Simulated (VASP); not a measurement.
# IrOs (Fm-3m) in VASP: notebook, part 2 of 3

VASP 6.6.1. The steps go on from the part before.

### 3 Single point, r2SCAN

This run uses another cell than the first one, of 16.54 Å³/atom.

Contents of POSCAR:

```
IrOs
1.0
    0.0000000000      2.5478560679      2.5478560679
    2.5478560679      0.0000000000      2.5478560679
    2.5478560679      2.5478560679      0.0000000000
Os Ir
1 1
Direct
    0.5000000000      0.5000000000      0.5000000000
    0.0000000000      0.0000000000      0.0000000000
```

Contents of INCAR.step1:

```
  PREC = Accurate
  ENCUT = 520
  ISMEAR = 0
  SIGMA = 0.1
  LREAL = F
  LASPH = T
  NELM = 80
  NBANDS = 16
  GGA = PE
  ALGO = Normal
  EDIFF = 1E-4
  LWAVE = T
  LCHARG = F
```

Contents of INCAR.step2:

```
  PREC = Accurate
  ENCUT = 520
  EDIFF = 1E-6
  ISMEAR = 0
  SIGMA = 0.1
  LREAL = F
  LASPH = T
  NELM = 80
  ALGO = Normal
  ISIF = 2
  LWAVE = F
  LCHARG = F
  METAGGA = R2SCAN
  LMIXTAU = T
  NBANDS = 16
  ISTART = 1
```

Contents of KPOINTS:

```
regular mesh
0
Gamma
  6 6 6
```

Potentials or basis: VASP PAW PBE potentials, release 64 (Os, Ir).

The run is started by

```
$ cat potpaw_PBE.64/Os/POTCAR potpaw_PBE.64/Ir/POTCAR > POTCAR
$ cp INCAR.step1 INCAR
$ mpirun -np 1 vasp_std > vasp.out
$ cp INCAR.step2 INCAR
$ mpirun -np 1 vasp_std > vasp.out
```

OUTCAR:

```text
PREC = Accurate
   ENCUT = 520
   EDIFF = 1E-6
   ISMEAR = 0
   LREAL = F
   LASPH = T
   NELM = 80
   ISIF = 2
   METAGGA = R2SCAN
   ISTART = 1

 ion  position               nearest neighbor table
   1  0.500  0.500  0.500-   2 2.55   2 2.55   2 2.55   2 2.55   2 2.55   2 2.55
   2  0.000  0.000  0.000-   1 2.55   1 2.55   1 2.55   1 2.55   1 2.55   1 2.55

  LATTYP: Found a face centered cubic cell.
 ALAT       =     5.0957121358

  Lattice vectors:

 A1 = (   0.0000000000,   2.5478560679,   2.5478560679)
 A2 = (   2.5478560679,   0.0000000000,   2.5478560679)
 A3 = (   2.5478560679,   2.5478560679,   0.0000000000)

Analysis of symmetry for initial positions (statically):
=====================================================================
 Subroutine PRICEL returns:
 Original cell was already a primitive cell.

 Routine SETGRP: Setting up the symmetry group for a
 face centered cubic supercell.

 Subroutine GETGRP returns: Found 48 space group operations
 (whereof 48 operations were pure point group operations)
 out of a pool of 48 trial point group operations.

The static configuration has the point symmetry O_h .

Analysis of symmetry for dynamics (positions and initial velocities):
=====================================================================
 Subroutine PRICEL returns:
 Original cell was already a primitive cell.

 Routine SETGRP: Setting up the symmetry group for a
 face centered cubic supercell.

 Subroutine GETGRP returns: Found 48 space group operations
 (whereof 48 operations were pure point group operations)
 out of a pool of 48 trial point group operations.

The dynamic configuration has the point symmetry O_h .

 Subroutine INISYM returns: Found 48 space group operations
 (whereof 48 operations are pure point group operations),
 and found     1 'primitive' translations

----------------------------------------------------------------------------------------

                                     Primitive cell

  volume of cell :      33.0792

  direct lattice vectors                    reciprocal lattice vectors
     0.000000000  2.547856068  2.547856068    -0.196243425  0.196243425  0.196243425
     2.547856068  0.000000000  2.547856068     0.196243425 -0.196243425  0.196243425
     2.547856068  2.547856068  0.000000000     0.196243425  0.196243425 -0.196243425

  length of vectors
     3.603212606  3.603212606  3.603212606     0.339903582  0.339903582  0.339903582

  position of ions in fractional coordinates (direct lattice)
     0.500000000  0.500000000  0.500000000
     0.000000000  0.000000000  0.000000000

  ion indices of the primitive-cell ions
   primitive index   ion index
                 1           1
                 2           2

----------------------------------------------------------------------------------------

 KPOINTS: regular mesh

Automatic generation of k-mesh.
 Grid dimensions read from file:
 generate k-points for:    6    6    6

 Generating k-lattice:

  Cartesian coordinates                     Fractional coordinates (reciprocal lattice)
    -0.032707237  0.032707237  0.032707237     0.166666667  0.000000000  0.000000000
     0.032707237 -0.032707237  0.032707237     0.000000000  0.166666667  0.000000000
     0.032707237  0.032707237 -0.032707237     0.000000000  0.000000000  0.166666667

  Length of vectors
     0.056650597  0.056650597  0.056650597

  Shift w.r.t. Gamma in fractional coordinates (k-lattice)
     0.000000000  0.000000000  0.000000000

 Subroutine IBZKPT returns following result:
 ===========================================

 Found     16 irreducible k-points:

 Following reciprocal coordinates:
            Coordinates               Weight
  0.000000  0.000000  0.000000      1.000000
  0.166667  0.000000  0.000000      8.000000
  0.333333  0.000000  0.000000      8.000000
  0.500000  0.000000  0.000000      4.000000
  0.166667  0.166667  0.000000      6.000000
  0.333333  0.166667  0.000000     24.000000
[... 8 lines left out ...]
 -0.333333  0.333333  0.166667     24.000000
 -0.333333  0.500000  0.166667     12.000000
   k-points           NKPTS =     16   k-points in BZ     NKDIM =     16   number of bands    NBANDS=     16
   number of dos      NEDOS =    301   number of ions     NIONS =      2
   total plane-waves  NPLWV =  21952
   dimension x,y,z NGX =    28 NGY =   28 NGZ =   28
   dimension x,y,z NGXF=    56 NGYF=   56 NGZF=   56
   ions per type =               1   1
   NGX,Y,Z   is equivalent  to a cutoff of  12.92, 12.92, 12.92 a.u.
   NGXF,Y,Z  is equivalent  to a cutoff of  25.84, 25.84, 25.84 a.u.
 SYSTEM =  unknown system
   PREC   = accura    normal or accurate (medium, high low for compatibility)
   ISTART =      1    job   : 0-new  1-cont  2-samecut
   ICHARG =      0    charge: 1-file 2-atom 10-const
   ISPIN  =      1    spin polarized calculation?
   LNONCOLLINEAR =      F non collinear calculations
   LSORBIT =      F    spin-orbit coupling
   LASPH  =      T    aspherical Exc in radial PAW
   ENCUT  =  520.0 eV  38.22 Ry    6.18 a.u.   6.70  6.70  6.70*2*pi/ulx,y,z
   NELM   =     80;   NELMIN=  2; NELMDL=  0     # of ELM steps
   EDIFF  = 0.1E-05   stopping-criterion for ELM
   LREAL  =      F    real-space projection
   EDIFFG = 0.1E-04   stopping-criterion for IOM
   NSW    =      0    number of steps for IOM
   IBRION =     -1    ionic relax: 0-MD 1-quasi-New 2-CG
   NFREE  =      0    steps in history (QN), initial steepest desc. (CG)
   ISIF   =      2    stress and relaxation
   ISYM   =      2    0-nonsym 1-usesym 2-fastsym
   POTIM  = 0.5000    time-step for ionic-motion
   TEBEG  =    0.0;   TEEND  =   0.0 temperature during run
   PSTRESS=    0.0 pullay stress
   NELECT =      17.0000    total number of electrons
   NUPDOWN=      -1.0000    fix difference up-down
   EMIN   =  10.00;   EMAX   =-10.00  energy-range for DOS
   EFERMI =   0.00;   METHOD = LEGACY
   ISMEAR =     0;   SIGMA  =   0.10  broadening in eV -4-tet -1-fermi 0-gaus
   EFERMI_NEDOS =   21; number of points for ismear=-14 and -15
   IALGO  =     38    algorithm
   IMIX   =      4    mixing-type and parameters
     AMIX     =   0.40;   BMIX     =  1.00
     AMIX_MAG =   1.60;   BMIX_MAG =  1.00
  volume/ion in A,a.u.               =      16.54       111.61
  Fermi-wavevector in a.u.,A,eV,Ry     =   1.311313  2.478022 23.395774  1.719541
  Thomas-Fermi vector in A             =   2.441783
   LORBIT       =      0    0 simple, 1 ext, 2 COOP (PROOUT), +10 PAW based schemes
   METAGGA = R2SCAN    functional components
   LHFCALC =     F    Hartree Fock is set to
   AEXX    =    0.0000 exact exchange contribution
   IVDW    =     0    specifies the selected vdW correction
   LEPSILON=     F    determine dielectric tensor
   LRPA    =     F    only Hartree local field effects (RPA)
 non-spin polarized calculation
 Gauss-broadening in eV      SIGMA  =   0.10
  energy-cutoff  :      520.00
  volume of cell :       33.08
 maximum number of plane-waves:       911
   NGX = 13   NGY = 13   NGZ = 13

 number of electron      17.0000001 magnetization

 Free energy of the ion-electron system (eV)
  ---------------------------------------------------
  ext. energy  EPLUGINS =         0.00000000
  ---------------------------------------------------
  free energy    TOTEN  =      -102.55787791 eV

  energy without entropy =     -102.53505936  energy(sigma->0) =     -102.54646864

 E-fermi :   7.3819     XC(G=0): -13.9762

 val. band max:        7.3241664359   @ k =  -0.3333   0.3333   0.0000
 cond. band min:       7.3871433761   @ k =   0.5000   0.1667   0.0000
 fundamental gap:      0.0629769402
 Fermi energy:         7.3819281601

 k-point     1 :       0.0000    0.0000    0.0000
  band No.  band energies     occupation
      1      -2.3599      2.00000
      2       0.9573      2.00000
      3       0.9573      2.00000
      4       1.8046      2.00000
      5       1.8046      2.00000
      6       1.8046      2.00000
[... 8 lines left out ...]
     15      18.9565      0.00000
     16      23.8813      0.00000
[... 267 lines left out ...]
 k-point    16 :      -0.3333    0.5000    0.1667
  band No.  band energies     occupation
      1       1.2273      2.00000
      2       1.4569      2.00000
      3       2.1184      2.00000
      4       2.9522      2.00000
      5       3.3444      2.00000
      6       5.8026      2.00000
[... 8 lines left out ...]
     15      22.3779      0.00000
     16      24.0611      0.00000

------------------------ aborting loop because EDIFF is reached ----------------------------------------

  FORCE on cell =-STRESS in cart. coord.  units (eV):
  Direction    XX          YY          ZZ          XY          YZ          ZX
  --------------------------------------------------------------------------------------
  -------------------------------------------------------------------------------------
  Total        0.2704924      0.2704924      0.2704924     -0.0000000      0.0000000      0.0000000
  in kB       13.1011949     13.1011949     13.1011949     -0.0000000      0.0000000      0.0000000
  external PRESSURE =      13.1011949 kB  Pullay stress =       0.0000000 kB

 VOLUME and BASIS-vectors are now :
 -----------------------------------------------------------------------------
  energy-cutoff  :      520.00
  volume of cell :       33.08
      direct lattice vectors                 reciprocal lattice vectors
     0.000000000  2.547856068  2.547856068    -0.196243425  0.196243425  0.196243425
     2.547856068  0.000000000  2.547856068     0.196243425 -0.196243425  0.196243425
     2.547856068  2.547856068  0.000000000     0.196243425  0.196243425 -0.196243425

 POSITION                                       TOTAL-FORCE (eV/Angst)
 -----------------------------------------------------------------------------------
      2.54786      2.54786      2.54786         0.000000     -0.000000     -0.000000
      0.00000      0.00000      0.00000        -0.000000      0.000000      0.000000
 -----------------------------------------------------------------------------------
    total drift:                                0.000000      0.000000      0.000000

  FREE ENERGIE OF THE ION-ELECTRON SYSTEM (eV)
  ---------------------------------------------------
  free  energy   TOTEN  =      -102.5578779136 eV

  energy  without entropy=     -102.5350593614  energy(sigma->0) =     -102.54646864
```

Run time: 22 s. Hardware: 1 thread of Intel Xeon 6975P-C (Granite Rapids), shared host; peak memory 0.16 GiB.

What came out:

- Free energy: -102.5579 eV
- Pressure: 1.3 GPa
- Band gap on the k mesh: zero (an odd number of electrons rules out a gap without spin polarisation)

Levels at points of the mesh, in eV from the Fermi level:
```
           k point  band 6  band 7  band 8  band 9  band 10  band 11  band 12  band 13
(0.00, 0.00, 0.00)   -5.58    1.86    1.86    1.86     4.41     4.41     9.71    11.57
(0.50, 0.00, 0.00)   -2.81   -1.99   -1.99   -1.00    -1.00    -0.48     0.42    14.14
(0.50, 0.50, 0.00)   -1.63   -0.96   -0.41   -0.41     2.16     4.20     4.77     4.77
```

Caveat: the PAW data sets were made with another functional, which shifts forces and pressure a little; spin-orbit coupling is left out, which moves the levels of the heavy elements.

### 4 Relaxation of cell and atoms, r2SCAN

Contents of POSCAR:

```
IrOs
1.0
    0.0000000000      2.4294217572      2.4294217572
    2.4294217572      0.0000000000      2.4294217572
    2.4294217572      2.4294217572      0.0000000000
Os Ir
1 1
Direct
    0.5000000000      0.5000000000      0.5000000000
    0.0000000000      0.0000000000      0.0000000000
```

Contents of INCAR.step1:

```
SYSTEM = IrOs
ALGO = Normal ; EDIFF = 1E-4
ENCUT = 600 ; GGA = PE
ISMEAR = 0 ; LASPH = .True.
LCHARG = .False. ; LREAL = .False.
LWAVE = .True. ; NELM = 100
PREC = Accurate ; SIGMA = 0.1
```

Contents of INCAR.step2:

```
SYSTEM = IrOs
ALGO = Normal ; EDIFF = 1E-6
EDIFFG = -0.04 ; ENCUT = 600
IBRION = 2 ; ISIF = 3
ISMEAR = 0 ; ISTART = 1
LASPH = .True. ; LCHARG = .False.
LMIXTAU = .True. ; LREAL = .False.
LWAVE = .False. ; METAGGA = R2SCAN
NELM = 100 ; NSW = 90
PREC = Accurate ; SIGMA = 0.1
```

Contents of KPOINTS:

```
k-points
0
Gamma
  6 6 6
  0 0 0
```

The run is started by

```
$ cat potpaw_PBE.64/Os/POTCAR potpaw_PBE.64/Ir/POTCAR > POTCAR
$ cp INCAR.step1 INCAR
$ mpirun -np 1 vasp_std > vasp.out
$ cp INCAR.step2 INCAR
$ mpirun -np 1 vasp_std > vasp.out
```

Wall time 84 s (1 thread of Intel Xeon 6975P-C (Granite Rapids), shared host); peak memory 0.18 GiB.

The run converged. Its results:

| Quantity | Value |
| --- | --- |
| Free energy | -102.5574 eV |
| Relaxed volume | 16.61 Å³/atom |
| Relaxed cell | a = 3.609 Å, b = 3.609 Å, c = 3.609 Å, α = 60.00°, β = 60.00°, γ = 60.00° |
| Space group after relaxing (to 0.1 Å) | Fm-3m (No. 225) |
| Pressure after relaxing | 0.1 GPa |
| Band gap on the k mesh | zero (an odd number of electrons rules out a gap without spin polarisation) |

Final structure:
```
Os Ir
1.0
     0.00000    2.55172    2.55172
     2.55172    0.00000    2.55172
     2.55172    2.55172    0.00000
Os Ir
1 1
Direct
  0.50000 0.50000 0.50000
  0.00000 0.00000 0.00000
```

Levels at points of the mesh, in eV from the Fermi level:
| k point | band 5 | band 6 | band 7 | band 8 | band 9 | band 10 | band 11 | band 12 |
| --- | --- | --- | --- | --- | --- | --- | --- | --- |
| (0.00, 0.00, 0.00) | -5.54 | -5.54 | 1.85 | 1.85 | 1.85 | 4.38 | 4.38 | 9.72 |
| (0.50, 0.00, 0.00) | -2.79 | -2.79 | -1.98 | -1.98 | -1.00 | -1.00 | -0.48 | 0.41 |
| (0.50, 0.50, 0.00) | -1.62 | -1.62 | -0.94 | -0.41 | -0.41 | 2.14 | 4.17 | 4.76 |

Caveat: the k points lie up to 0.36 Å⁻¹ apart in the final cell, too coarse for converged energies and pressures of a metal; the volume moved by over 15 % at a fixed basis, so the end points are rough; the PAW data sets were made with another functional, which shifts forces and pressure a little; spin-orbit coupling is left out, which moves the levels of the heavy elements.

[end of part 2 of 3]
